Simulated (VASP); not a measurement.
Here is the system:

```
Sn
1.0
    0.00000     3.44001     3.44001
    3.44001     0.00000     3.44001
    3.44001     3.44001     0.00000
Sn
2
Direct
  0.00000   0.00000   0.00000
  0.25000   0.25000   0.25000
```

These are vdW-DF2, VASP's PBE PAW potentials (set 64) (plane waves; VASP 6.6.1) values and carry that method's errors. Run with 520 eV cut-off, Gaussian smearing of 0.050 eV, potentials Sn_d.

Unless said otherwise, spin-orbit coupling is left out, though it shifts the bands of the heavy elements here.

### Question
Predict the band gap (along the path) with the smallest direct gap where there is one.

### Answer

```json
{
  "band gap (along the path)": "none (metal, semimetal or under 0.01 eV)"
}
```

Total energies compare only between runs with the same potentials, cut-off and functional.

The compound is Sn in the diamond structure, grey tin, stable below 13 °C. It was relaxed first, which changed the volume by +19 %.
